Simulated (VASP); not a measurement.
Computed with RPBE GGA, VASP's PBE PAW potentials (set 64) (plane waves; VASP).

A VASP calculation is set up with these files.

### POSCAR
```
K atom
12.0
  1.0000000000   0.0000000000   0.0000000000
  0.0000000000   1.0416666667   0.0000000000
  0.0000000000   0.0000000000   1.0833333333
K
1
Cartesian
  0.0000000000   0.0000000000   0.0000000000
```

### INCAR
```
GGA=RP
LASPH=T
LORBIT=10
PREC=Normal
SIGMA=0.01   ! width (eV)
ISYM=0
LWAVE=F
SYSTEM=K atom
ISMEAR=0
LCHARG=F
EDIFF=1E-6
NUPDOWN=1
ENCUT=520   ! plane-wave cut-off (eV)
ISPIN=2
MAGMOM=1
NELM=200   ! most electronic steps
LREAL=F   ! projection in real space or not
ALGO=All
```

**KPOINTS**
```
K-points
0
Gamma
 1 1 1
0 0 0
```

POTCAR, in this order: K_sv (PBE.64 set). Program: vasp_gam. Read from the step before: WAVECAR.

What VASP printed:

### OUTCAR
```
 ion  position               nearest neighbor table
   1  0.000  0.000  0.000-
 Subroutine IBZKPT returns following result:
 Found      1 irreducible k-points:

 Following reciprocal coordinates:
            Coordinates               Weight
  0.000000  0.000000  0.000000      1.000000
   k-points           NKPTS =      1   k-points in BZ     NKDIM =      1   number of bands    NBANDS=      9
   number of dos      NEDOS =    301   number of ions     NIONS =      1
   total plane-waves  NPLWV = 392000
   dimension x,y,z NGX =    70 NGY =   70 NGZ =   80
   dimension x,y,z NGXF=   140 NGYF=  140 NGZF=  160
   ions per type =               1
   PREC   = normal    normal or accurate (medium, high low for compatibility)
   ISTART =      1    job   : 0-new  1-cont  2-samecut
   ICHARG =      0    charge: 1-file 2-atom 10-const
   ISPIN  =      2    spin polarized calculation?
   LNONCOLLINEAR =      F non collinear calculations
   LSORBIT =      F    spin-orbit coupling
   INIWAV =      1    electr: 0-lowe 1-rand  2-diag
   ENCUT  =  520.0 eV  38.22 Ry    6.18 a.u.  22.31 23.24 24.17*2*pi/ulx,y,z
   NELM   =    200;   NELMIN=  2; NELMDL=  0     # of ELM steps
   EDIFF  = 0.1E-05   stopping-criterion for ELM
   LREAL  =      F    real-space projection
   NLSPLINE    = F    spline interpolate recip. space projectors
   LMAXMIX     =    2 max onsite mixed and CHGCAR
   VOSKOWN=      0    Vosko Wilk Nusair interpolation
   EDIFFG = 0.1E-04   stopping-criterion for IOM
   NSW    =      0    number of steps for IOM
   NBLOCK =      1;   KBLOCK =      1    inner block; outer block
   IBRION =     -1    ionic relax: 0-MD 1-quasi-New 2-CG
   NFREE  =      0    steps in history (QN), initial steepest desc. (CG)
   ISIF   =      2    stress and relaxation
   ISYM   =      0    0-nonsym 1-usesym 2-fastsym
   TEIN   =    0.0    initial temperature
   TEBEG  =    0.0;   TEEND  =   0.0 temperature during run
   SMASS  =  -3.00    Nose mass-parameter (am)
   PSTRESS=    0.0 pullay stress
   NELECT =       9.0000    total number of electrons
...
```

OSZICAR:
```
       N       E                     dE             d eps       ncg     rms           ort
SDA:   1    -0.136629433821E+00   -0.13663E+00    0.00000E+00     9   0.132E-01   0.000E+00
CGA:   2    -0.140838160317E+00   -0.42087E-02   -0.42084E-02     9   0.462E-02   0.706E-05
CGA:   3    -0.141620321558E+00   -0.78216E-03   -0.78446E-03     9   0.135E-02   0.590E-04
CGA:   4    -0.141926039847E+00   -0.30572E-03   -0.30552E-03     9   0.606E-03   0.131E-04
CGA:   5    -0.142095704188E+00   -0.16966E-03   -0.16957E-03     9   0.298E-03   0.142E-05
CGA:   6    -0.142170709229E+00   -0.75005E-04   -0.74630E-04     9   0.126E-03   0.109E-04
CGA:   7    -0.142205764729E+00   -0.35056E-04   -0.34561E-04     9   0.482E-04   0.108E-04
CGA:   8    -0.142219989035E+00   -0.14224E-04   -0.13992E-04     9   0.183E-04   0.528E-05
CGA:   9    -0.142226729550E+00   -0.67405E-05   -0.64658E-05     9   0.929E-05   0.306E-05
CGA:  10    -0.142230418854E+00   -0.36893E-05   -0.35308E-05     9   0.408E-05   0.178E-05
CGA:  11    -0.142231957337E+00   -0.15385E-05   -0.14992E-05     9   0.127E-05   0.629E-06
SDA:  12    -0.142232349965E+00   -0.39263E-06   -0.38847E-06     9   0.386E-06   0.336E-06
   1 F= -.14223235E+00 E0= -.14223235E+00  d E =-.423579E-23  mag=     1.0000
```

File OUTCAR:
```
------------------------ aborting loop because EDIFF is reached ----------------------------------------
  FORCE on cell =-STRESS in cart. coord.  units (eV):
  Direction    XX          YY          ZZ          XY          YZ          ZX
  --------------------------------------------------------------------------------------
  Total       -0.0672841     -0.0510087     -0.0387754      0.0000000     -0.0000000     -0.0000000
  in kB       -0.0552826     -0.0419102     -0.0318590      0.0000000     -0.0000000     -0.0000000
  external PRESSURE =      -0.0430173 kB  Pullay stress =       0.0000000 kB
  volume of cell :     1950.00
      direct lattice vectors                 reciprocal lattice vectors
    12.000000000  0.000000000  0.000000000     0.083333333  0.000000000  0.000000000
     0.000000000 12.500000000  0.000000000     0.000000000  0.080000000  0.000000000
     0.000000000  0.000000000 13.000000000     0.000000000  0.000000000  0.076923077
 POSITION                                       TOTAL-FORCE (eV/Angst)
 -----------------------------------------------------------------------------------
      0.00000      0.00000      0.00000         0.000000      0.000000     -0.000000
 -----------------------------------------------------------------------------------
    total drift:                                0.000000      0.000000     -0.000000
  FREE ENERGIE OF THE ION-ELECTRON SYSTEM (eV)
  ---------------------------------------------------
  free  energy   TOTEN  =        -0.1422323500 eV

  energy  without entropy=       -0.1422323500  energy(sigma->0) =       -0.14223235

 total charge

# of ion       s       p       d       tot
------------------------------------------
    1        1.989   5.568   0.000   7.556

 magnetization (x)

# of ion       s       p       d       tot
------------------------------------------
    1        0.042  -0.007   0.000   0.035
```
(Selected blocks of OUTCAR.)

**OUTCAR**
```
 val. band max:       -2.4167016080   @ k =   0.0000   0.0000   0.0000

 cond. band min:      -1.5897360339   @ k =   0.0000   0.0000   0.0000


 Fermi energy:        -2.3468559513

 spin component 1

 k-point     1 :       0.0000    0.0000    0.0000
  band No.  band energies     occupation
      1     -35.2918      1.00000
      2     -18.7282      1.00000
      3     -18.7279      1.00000
      4     -18.7275      1.00000
      5      -2.4167      1.00000
      6      -0.8378      0.00000
      7      -0.8177      0.00000
      8      -0.7935      0.00000
      9      -0.4260      0.00000

 Fermi energy:       -18.5839229528

 spin component 2

 k-point     1 :       0.0000    0.0000    0.0000
  band No.  band energies     occupation
      1     -35.2328      1.00000
      2     -18.6523      1.00000
      3     -18.6520      1.00000
      4     -18.6516      1.00000
      5      -1.5897      0.00000
      6       0.3675      0.00000
      7       0.3706      0.00000
      8       0.3953      0.00000
      9       0.4198      0.00000
```

The atom is in its ground configuration, with one unpaired 4s electron.

The cell is a free atom in a box.
